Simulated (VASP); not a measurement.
# CaMoO4 (powellite) with optB86b-vdW: from relaxation to properties, part 3 of 6

What structure and properties does optB86b-vdW give CaMoO4 (powellite), and how near are they to the measured ones? The start is a cell from a database of measured crystal structures.

VASP 6.6.1, plane waves and PAW; the level of theory is named at each step.

So far. Step 2 (Relaxing cell and atoms (optB86b-vdW)): It ends with a largest force of 0.006 eV/Å and a pressure of 0.05 GPa. The volume lies -0.2 % from that of the database's start, which holds the thermal and zero-point expansion of its experiment. Step 3 (Density, ELF and potential (optB86b-vdW)): In this run the pressure is 0.05 GPa, small enough to go on. The relaxed cell has a = 5.230, c = 11.378 Å (conventional setting).

## Step 4: Band structure (optB86b-vdW)

Level of this step: optB86b-vdW; plane waves and PAW (Ca_sv, Mo_sv, O) (VASP).

Levels along the symmetry lines show where the bands peak and cross; KPOINTS_OPT computes them in the converged potential.

Contents of INCAR:

```
SYSTEM = CaMoO4
PREC = Accurate
ENCUT = 520
EDIFF = 1E-06
NELM = 100
ISMEAR = 0
SIGMA = 0.05
LREAL = .FALSE.
ALGO = Normal
GGA = MK
AGGAC = 0
LUSE_VDW = .TRUE.
PARAM1 = 0.1234
PARAM2 = 1
LASPH = .TRUE.
NBANDS = 76
LORBIT = 11
LWAVE = .FALSE.
LCHARG = .FALSE.
KPAR = 8
```

Contents of POSCAR:

```
CaMoO4
1.0
   -5.2301468654      0.0000000086      0.0000000000
    0.0000000086      5.2301468654      0.0000000000
    2.6150734284     -2.6150734370     -5.6891404778
Ca Mo O
2 2 8
Direct
    0.7500000000      0.2500000000      0.5000000000
    0.0000000000      0.0000000000      0.0000000000
    0.2500000000      0.7500000000      0.5000000000
    0.5000000000      0.5000000000      0.0000000000
    0.0128795633      0.9081508655      0.3292193516
    0.6581508655      0.5663397883      0.8292193516
    0.3163397883      0.4210684861      0.3292193516
    0.1710684861      0.2628795633      0.8292193516
    0.7371204367      0.3418491345      0.1707806484
    0.0918491345      0.6836602117      0.6707806484
    0.4336602117      0.8289315139      0.1707806484
    0.5789315139      0.9871204367      0.6707806484
```

Contents of KPOINTS:

```
Automatic mesh
0
Gamma
6 6 6
0 0 0
```

Contents of KPOINTS_OPT:

```
Line mode
12
Line-mode
Reciprocal
  0.00000000   0.00000000   0.00000000 GAMMA
 -0.50000000   0.50000000   0.00000000 X

 -0.50000000   0.50000000   0.00000000 X
 -0.39435609   0.60564391  -0.10564391 Y

 -0.39435609   0.60564391  -0.10564391 Y
  0.00000000   0.60564391  -0.30282195 S

  0.00000000   0.60564391  -0.30282195 S
  0.00000000   0.00000000   0.00000000 GAMMA

  0.00000000   0.00000000   0.00000000 GAMMA
  0.00000000   0.00000000   0.50000000 Z

  0.00000000   0.00000000   0.50000000 Z
  0.00000000   0.39435609   0.30282195 S1

  0.00000000   0.39435609   0.30282195 S1
  0.00000000   0.50000000   0.00000000 N

  0.00000000   0.50000000   0.00000000 N
 -0.50000000   0.50000000   0.25000000 P

 -0.50000000   0.50000000   0.25000000 P
 -0.39435609   0.39435609   0.50000000 Y1

 -0.39435609   0.39435609   0.50000000 Y1
  0.00000000   0.00000000   0.50000000 Z

 -0.50000000   0.50000000   0.00000000 X
 -0.50000000   0.50000000   0.25000000 P
```

PAW data sets: Ca_sv, Mo_sv and O (PBE family, release 64).

Launch:

```
$ mpirun -np 8 vasp_std
```

Log:

```text
[banner, memory and clock lines left out]
running    8 mpi-ranks, on    1 nodes
 distrk:  each k-point on    1 cores,    8 groups
 distr:  one band on    1 cores,    1 groups

 POSCAR found type information on POSCAR CaMoO
 POSCAR found :  3 types and      12 ions
 [... a notice as in an earlier step ...]

 [... a notice as in an earlier step ...]

 [... a notice as in an earlier step ...]

 LDA part: xc-table for (Slater+PW92), standard interpolation
 POSCAR, INCAR and KPOINTS ok, starting setup
 FFT: planning ... GRIDC
 FFT: planning ... GRID_SOFT
 FFT: planning ... GRID
 WAVECAR not read
 entering main loop
       N       E                     dE             d eps       ncg     rms          rms(c)
DAV:   1     0.100807738232E+04    0.10081E+04   -0.52410E+04  5472   0.128E+03
DAV:   2    -0.252085607106E+02   -0.10333E+04   -0.97409E+03  6020   0.390E+02
DAV:   3    -0.956119834556E+02   -0.70403E+02   -0.69549E+02  6704   0.107E+02
DAV:   4    -0.974401010198E+02   -0.18281E+01   -0.18148E+01  8272   0.137E+01
DAV:   5    -0.974798697640E+02   -0.39769E-01   -0.39753E-01  6860   0.190E+00    0.857E+01
DAV:   6    -0.771904876857E+02    0.20289E+02   -0.78747E+01  5704   0.456E+01    0.165E+01
DAV:   7    -0.747808273651E+02    0.24097E+01   -0.21328E+01  5688   0.241E+01    0.213E+01
DAV:   8    -0.738092265526E+02    0.97160E+00   -0.18610E+00  6040   0.757E+00    0.377E+00
DAV:   9    -0.738230452174E+02   -0.13819E-01   -0.99223E-02  6140   0.146E+00    0.124E+00
DAV:  10    -0.738164101662E+02    0.66351E-02   -0.29257E-02  6112   0.109E+00    0.554E-01
DAV:  11    -0.738154763954E+02    0.93377E-03   -0.54009E-03  6384   0.358E-01    0.119E-01
DAV:  12    -0.738156926764E+02   -0.21628E-03   -0.60488E-04  6420   0.117E-01    0.469E-02
DAV:  13    -0.738156864574E+02    0.62190E-05   -0.11700E-04  6336   0.529E-02    0.431E-02
DAV:  14    -0.738156834190E+02    0.30384E-05   -0.11751E-05  6168   0.174E-02    0.133E-02
DAV:  15    -0.738156839162E+02   -0.49721E-06   -0.35051E-06  4864   0.798E-03
   1 F= -.73815684E+02 E0= -.73815684E+02  d E =-.103856E-14
 Start KPOINTS_OPT (optional k-point list driver)
k-point batch [1-36\132]
       N       E                     dE             ncg
DAV:   1    -0.415581267898E+04   -0.79483E+05     5504
DAV:   2    -0.400434999949E+05   -0.35888E+05     6036
DAV:   3    -0.423700447198E+05   -0.23265E+04     6780
DAV:   4    -0.424366023625E+05   -0.66558E+02     8312
DAV:   5    -0.424375663169E+05   -0.96395E+00     6576
DAV:   6    -0.424375848090E+05   -0.18492E-01     7520
DAV:   7    -0.424375850791E+05   -0.27010E-03     6608
DAV:   8    -0.424375850848E+05   -0.56983E-05     5440
DAV:   9    -0.424375850851E+05   -0.26599E-06     3724
[...]
k-point batch [109-132\132]
       N       E                     dE             ncg
DAV:   1     0.286740907248E+05   -0.57221E+05     3656
DAV:   2     0.466770623358E+04   -0.24006E+05     3988
DAV:   3     0.309188806221E+04   -0.15758E+04     4512
DAV:   4     0.304810140389E+04   -0.43787E+02     5360
DAV:   5     0.304742430502E+04   -0.67710E+00     4464
DAV:   6     0.304741320839E+04   -0.11097E-01     4896
DAV:   7     0.304741301421E+04   -0.19418E-03     4384
DAV:   8     0.304741301063E+04   -0.35747E-05     3564
DAV:   9     0.304741301042E+04   -0.21265E-06     2460
```

Run time: 6.9 min. Hardware: 8 MPI ranks of AMD EPYC 7R43, shared host; peak memory 7.1 GiB.

Parts of OUTCAR (step 4):

```text
 Found     36 irreducible k-points:

   k-points           NKPTS =     36   k-points in BZ     NKDIM =     36   number of bands    NBANDS=     76

   NELECT =      96.0000    total number of electrons

 E-fermi :   2.6344

 k-point     1 :       0.0000    0.0000    0.0000
  band No.  band energies     occupation
    ...
     44       1.2418      2.00000
     45       1.7193      2.00000
     46       2.0525      2.00000
     47       2.3779      2.00000
     48       2.3779      2.00000
     49       5.6938      0.00000
     50       6.1155      0.00000
     51       6.4123      0.00000
     52       6.4533      0.00000
     53       7.8605      0.00000
    ...

 k-point     2 :       0.1667    0.0000    0.0000
  band No.  band energies     occupation
    ...
     44       1.4483      2.00000
     45       1.6537      2.00000
     46       2.0651      2.00000
     47       2.2827      2.00000
     48       2.2949      2.00000
     49       5.7668      0.00000
     50       6.1478      0.00000
     51       6.3890      0.00000
     52       6.4560      0.00000
     53       7.8370      0.00000
    ...

Total vdW correction in eV:     17.6242284

  Total        0.0376690      0.0376690      0.0748324      0.0000000      0.0000000      0.0000000
  in kB        0.3878109      0.3878109      0.7704170      0.0000000      0.0000000      0.0000000
  external PRESSURE =       0.5153462 kB  Pullay stress =       0.0000000 kB

 POSITION                                       TOTAL-FORCE (eV/Angst)
 -----------------------------------------------------------------------------------
     -2.61507      0.00000     -2.84457         0.000000     -0.000000      0.000000
      0.00000      0.00000      0.00000        -0.000000     -0.000000      0.000000
      0.00000      2.61507     -2.84457        -0.000000     -0.000000      0.000000
     -2.61507      2.61507      0.00000         0.000000     -0.000000      0.000000
      0.79357      3.88883     -1.87298         0.002758      0.004684     -0.000601
     -1.27376      0.79357     -4.71755        -0.004684      0.002758     -0.000601
     -0.79357      1.34132     -1.87298        -0.002758     -0.004684     -0.000601
      1.27376     -0.79357     -4.71755         0.004684     -0.002758     -0.000601
     -3.40864      1.34132     -0.97160        -0.002758     -0.004684      0.000601
      1.27376      1.82150     -3.81617         0.004684     -0.002758      0.000601
     -1.82150      3.88883     -0.97160         0.002758      0.004684      0.000601
     -1.27376      3.40864     -3.81617        -0.004684      0.002758      0.000601
 -----------------------------------------------------------------------------------
    total drift:                               -0.000000     -0.000000     -0.000000

  FREE ENERGIE OF THE ION-ELECTRON SYSTEM (eV)
  ---------------------------------------------------
  free  energy   TOTEN  =       -73.8156839162 eV

  energy  without entropy=      -73.8156839162  energy(sigma->0) =      -73.81568392

Total vdW correction in eV:     17.6241797

 total charge
# of ion       s       p       d       tot
------------------------------------------
    1        2.021   5.863   0.218   8.102
    2        2.021   5.863   0.218   8.102
    3        2.449   6.343   3.972  12.764
    4        2.449   6.343   3.972  12.764
    5        1.576   3.453   0.000   5.029
    6        1.576   3.453   0.000   5.029
    7        1.576   3.453   0.000   5.029
    8        1.576   3.453   0.000   5.029
    9        1.576   3.453   0.000   5.029
   10        1.576   3.453   0.000   5.029
   11        1.576   3.453   0.000   5.029
   12        1.576   3.453   0.000   5.029
--------------------------------------------------
tot         21.547  52.036   8.380  81.963

[... 8 parts as in an earlier step ...]

[... 5 further parts left out ...]
```

Spin-orbit coupling is off here; it would split degenerate levels. The cell is typed on its shortest vectors, so the axes of tensors and the coordinates of k-points follow the printed cell and not the standard setting.

This step gave:

| Property | Result |
| --- | --- |
| SCF cycles | 15 |
| bands | 76 |
| Fermi energy | 2.634 eV |
| pressure | 0.05153 GPa |
| least gap on mesh and path | 3.316 eV |
| least direct gap on mesh and path | 3.316 eV |

The electronic bands at the labelled points (eV, zero at the valence-band top; v1 is the highest filled band, c1 the lowest empty one):

```
          point     v4     v3     v2     v1    c1    c2    c3    c4
              Γ  -0.66  -0.33   0.00   0.00  3.32  3.74  4.03  4.08
0.55 of the way  -0.59  -0.47  -0.42  -0.20  3.52  3.86  3.92  4.19
              X  -0.57  -0.57  -0.45  -0.45  3.60  3.60  4.11  4.11
0.55 of the way  -0.62  -0.55  -0.44  -0.39  3.57  3.65  4.09  4.11
              Y  -0.63  -0.54  -0.40  -0.33  3.57  3.70  4.05  4.08
0.55 of the way  -0.55  -0.46  -0.34  -0.17  3.67  3.75  3.95  3.97
              S  -0.58  -0.45  -0.31  -0.14  3.70  3.74  3.90  3.98
0.55 of the way  -0.54  -0.43  -0.22  -0.19  3.48  3.84  3.97  4.14
              Γ  -0.66  -0.33   0.00   0.00  3.32  3.74  4.03  4.08
0.55 of the way  -0.62  -0.23  -0.04  -0.04  3.38  3.67  3.89  3.92
              Z  -0.43  -0.43  -0.06  -0.06  3.53  3.53  3.80  3.80
0.45 of the way  -0.46  -0.40  -0.16  -0.07  3.59  3.61  3.81  3.84
             S1  -0.58  -0.45  -0.31  -0.14  3.70  3.74  3.90  3.98
0.45 of the way  -0.61  -0.46  -0.32  -0.20  3.68  3.79  3.90  4.05
              N  -0.61  -0.54  -0.32  -0.26  3.67  3.82  3.90  4.10
0.55 of the way  -0.65  -0.59  -0.39  -0.29  3.59  3.75  3.98  4.13
              P  -0.56  -0.56  -0.48  -0.48  3.60  3.60  4.12  4.12
0.45 of the way  -0.61  -0.56  -0.46  -0.42  3.57  3.64  4.09  4.12
             Y1  -0.63  -0.54  -0.40  -0.33  3.57  3.70  4.05  4.08
0.45 of the way  -0.44  -0.39  -0.22  -0.17  3.59  3.74  3.86  3.91
              Z  -0.43  -0.43  -0.06  -0.06  3.53  3.53  3.80  3.80
      jump to X  -0.57  -0.57  -0.45  -0.45  3.60  3.60  4.11  4.11
0.45 of the way  -0.57  -0.57  -0.46  -0.46  3.60  3.60  4.11  4.11
              P  -0.56  -0.56  -0.48  -0.48  3.60  3.60  4.12  4.12
```

Of the projections kept (Ca, Mo, O), the largest for each band there; the rest of the weight can lie on other orbitals:

```
point      v4      v3      v2      v1       c1       c2       c3       c4
    Γ  O 0.89  O 0.97  O 0.97  O 0.97  Mo 0.78  Mo 0.76  Mo 0.68  Mo 0.63
    X  O 0.96  O 0.96  O 0.94  O 0.94  Mo 0.67  Mo 0.67  Mo 0.66  Mo 0.66
    Y  O 0.96  O 0.95  O 0.94  O 0.95  Mo 0.67  Mo 0.67  Mo 0.67  Mo 0.65
    S  O 0.96  O 0.95  O 0.94  O 0.96  Mo 0.71  Mo 0.67  Mo 0.68  Mo 0.67
    Γ  O 0.89  O 0.97  O 0.97  O 0.97  Mo 0.78  Mo 0.76  Mo 0.68  Mo 0.63
    Z  O 0.97  O 0.97  O 0.96  O 0.96  Mo 0.73  Mo 0.73  Mo 0.71  Mo 0.71
```

The path finds the gap of the mesh within 0.02 eV, so the mesh comes close to both band edges.

## Step 5: Total and projected DOS (optB86b-vdW)

A density of states needs more k-points than a total energy; ISMEAR = -5 takes tetrahedra, and LORBIT projects the states on the PAW spheres. The mesh is finer than in the run before.

INCAR: that of step 4 with these lines changed.

```diff
@@ -5,3 +5,3 @@
 NELM = 100
-ISMEAR = 0
+ISMEAR = -5
 SIGMA = 0.05
@@ -20 +20,2 @@
 KPAR = 8
+NEDOS = 2001
```

POSCAR is that of step 4.

Contents of KPOINTS:

```
Automatic mesh
0
Gamma
8 8 8
0 0 0
```

Launch:

```
$ mpirun -np 8 vasp_std
```

Log:

```text
[... set-up lines as in an earlier step ...]
 entering main loop
       N       E                     dE             d eps       ncg     rms          rms(c)
DAV:   1     0.100888981256E+04    0.10089E+04   -0.52479E+04 11864   0.128E+03
DAV:   2    -0.253170083656E+02   -0.10342E+04   -0.97304E+03 13048   0.390E+02
DAV:   3    -0.956054648429E+02   -0.70288E+02   -0.69431E+02 14520   0.106E+02
DAV:   4    -0.974421066859E+02   -0.18366E+01   -0.18231E+01 17792   0.138E+01
DAV:   5    -0.974799270849E+02   -0.37820E-01   -0.37806E-01 14736   0.188E+00    0.857E+01
DAV:   6    -0.771894022574E+02    0.20291E+02   -0.78716E+01 12392   0.456E+01    0.165E+01
DAV:   7    -0.747806671238E+02    0.24087E+01   -0.21331E+01 12328   0.241E+01    0.213E+01
DAV:   8    -0.738091853936E+02    0.97148E+00   -0.18632E+00 13048   0.757E+00    0.377E+00
DAV:   9    -0.738229975545E+02   -0.13812E-01   -0.99325E-02 13304   0.146E+00    0.124E+00
DAV:  10    -0.738163665147E+02    0.66310E-02   -0.29301E-02 13216   0.109E+00    0.554E-01
DAV:  11    -0.738154292013E+02    0.93731E-03   -0.54055E-03 13844   0.358E-01    0.119E-01
DAV:  12    -0.738156457696E+02   -0.21657E-03   -0.60479E-04 13936   0.117E-01    0.468E-02
DAV:  13    -0.738156395159E+02    0.62537E-05   -0.11606E-04 13768   0.528E-02    0.431E-02
DAV:  14    -0.738156364668E+02    0.30490E-05   -0.11671E-05 13272   0.173E-02    0.133E-02
DAV:  15    -0.738156369644E+02   -0.49754E-06   -0.34883E-06 10536   0.795E-03
   1 F= -.73815637E+02 E0= -.73815637E+02  d E =0.000000E+00
```

Run time: 6.9 min. Hardware: 8 MPI ranks; peak memory 9.2 GiB; 51 min of CPU time.

OUTCAR, selected parts (step 5):

```text
   k-points           NKPTS =     78   k-points in BZ     NKDIM =     78   number of bands    NBANDS=     76

   NELECT =      96.0000    total number of electrons

 E-fermi :   2.4017

 k-point     2 :       0.1250    0.0000    0.0000
  band No.  band energies     occupation
    ...
     44       1.3852      2.00000
     45       1.6716      2.00000
     46       2.0655      2.00000
     47       2.3206      2.00000
     48       2.3291      2.00000
     49       5.7358      0.00000
     50       6.1335      0.00000
     51       6.4144      0.00000
     52       6.4409      0.00000
     53       7.8482      0.00000
    ...

Total vdW correction in eV:     17.6242271

  Total        0.0374080      0.0374080      0.0746323      0.0000000      0.0000000      0.0000000
  in kB        0.3851240      0.3851240      0.7683574      0.0000001      0.0000000      0.0000000
  external PRESSURE =       0.5128684 kB  Pullay stress =       0.0000000 kB

 POSITION                                       TOTAL-FORCE (eV/Angst)
 -----------------------------------------------------------------------------------
     -2.61507      0.00000     -2.84457        -0.000000      0.000000      0.000000
      0.00000      0.00000      0.00000        -0.000000      0.000000      0.000000
      0.00000      2.61507     -2.84457        -0.000000      0.000000      0.000000
     -2.61507      2.61507      0.00000        -0.000000      0.000000      0.000000
      0.79357      3.88883     -1.87298         0.002760      0.004686     -0.000591
     -1.27376      0.79357     -4.71755        -0.004686      0.002760     -0.000591
     -0.79357      1.34132     -1.87298        -0.002760     -0.004686     -0.000591
      1.27376     -0.79357     -4.71755         0.004686     -0.002760     -0.000591
     -3.40864      1.34132     -0.97160        -0.002760     -0.004686      0.000591
      1.27376      1.82150     -3.81617         0.004686     -0.002760      0.000591
     -1.82150      3.88883     -0.97160         0.002760      0.004686      0.000591
     -1.27376      3.40864     -3.81617        -0.004686      0.002760      0.000591
 -----------------------------------------------------------------------------------
    total drift:                               -0.000000     -0.000000     -0.000000

  FREE ENERGIE OF THE ION-ELECTRON SYSTEM (eV)
  ---------------------------------------------------
  free  energy   TOTEN  =       -73.8156369644 eV

  energy  without entropy=      -73.8156369644  energy(sigma->0) =      -73.81563696

Total vdW correction in eV:     17.6241807

[... 10 parts as in an earlier step ...]

[... 6 further parts left out ...]
```

Numbers from this step:

- irreducible k-points: 78
- free energy (TOTEN): -73.8156 eV
- Fermi energy: 2.402 eV
- pressure: 0.05129 GPa

The density of states has structure finer than the step of the table below, so its rows give means over 0.5 eV, whole bins alone (the curve runs from -12.0 to 5.62 eV). Peaks (eV: height): total -4.42: 16.7, -1.68: 18.0, -0.60: 16.9, -0.27: 18.2; O p -1.68: 11.1, -0.94: 9.30, -0.60: 11.9, -0.27: 13.2; Mo d 3.62: 6.16, 3.79: 8.54, 4.12: 7.21, 5.45: 6.27; Ca d -1.68: 0.216, 3.54: 0.331, 3.79: 0.352, 5.45: 0.891; Mo p -3.01: 0.134, -1.68: 0.659, -0.27: 0.238, 5.45: 0.585.

States under -12.0 eV and over 5.6 eV are left out. Density of states against energy, zero at the valence-band top; means over each step; values in states/eV/cell:

```
energy (eV)   total      O p    Mo d    Ca d     Mo p     Mo s      O s
       -5.0       0        0       0       0        0        0        0
       -4.5    9.80     4.23    3.04  0.0464   0.0137   0.0192   0.0426
       -4.0    10.4     4.59    3.13  0.0717   0.0396   0.0399   0.0731
       -3.5    11.3     5.31    3.41  0.0994   0.0740   0.0888    0.126
       -3.0    8.64     4.15    2.73  0.0519   0.0682   0.0640   0.0941
       -2.5    7.00     4.11   0.390  0.0773   0.0779    0.660   0.0713
       -2.0    9.33     5.66   0.436  0.0917    0.339    0.247   0.0660
       -1.5    12.3     7.81   0.381   0.154    0.321   0.0882   0.0684
       -1.0    9.99     6.72   0.151   0.123    0.117   0.0217   0.0324
       -0.5    13.3     9.41   0.167  0.0940    0.148   0.0312   0.0390
        0.0    4.01     2.94  0.0253  0.0196   0.0606  0.00278  0.00527
        0.5       0        0       0       0        0        0        0
        1.0       0        0       0       0        0        0        0
        1.5       0        0       0       0        0        0        0
        2.0       0        0       0       0        0        0        0
        2.5       0        0       0       0        0        0        0
        3.0  9.9e-4   1.6e-4  6.3e-4  1.2e-5        0   3.9e-6        0
        3.5    5.65     1.24    3.32   0.149  0.00880   0.0149  0.00540
        4.0    10.4     2.66    5.90   0.185   0.0243  0.00563   0.0134
        4.5  0.0204  0.00573  0.0115       0        0        0        0
        5.0    1.00    0.158   0.461  0.0660   0.0472   5.2e-4   0.0190
```

The gap on this mesh is 3.32 eV. In the top eV of the valence band the largest shares in the PAW spheres are O p 71 %. The rest lies in smaller channels or between the spheres.

(Continued in part 4 of 6.)

[Lines on the potential files, build, host, timing and source positions are cut from VASP's logs without a mark.]

[Logs are printed without paths, hosts, clocks, repeated set-up lines and the standing remarks that a program may print on its own settings, such as how far it seeks lower states.]

[Hosts, paths, dates, database ids (printed as entryN), source tags and the programs' standing remarks are cut or masked in the printed files.]

[A measured line is paired with the nearest computed mode of its activity, which favours agreement.]

[In band tables of VASP the shares of atoms and orbitals are scaled to a sum of 1 inside the atoms' spheres.]
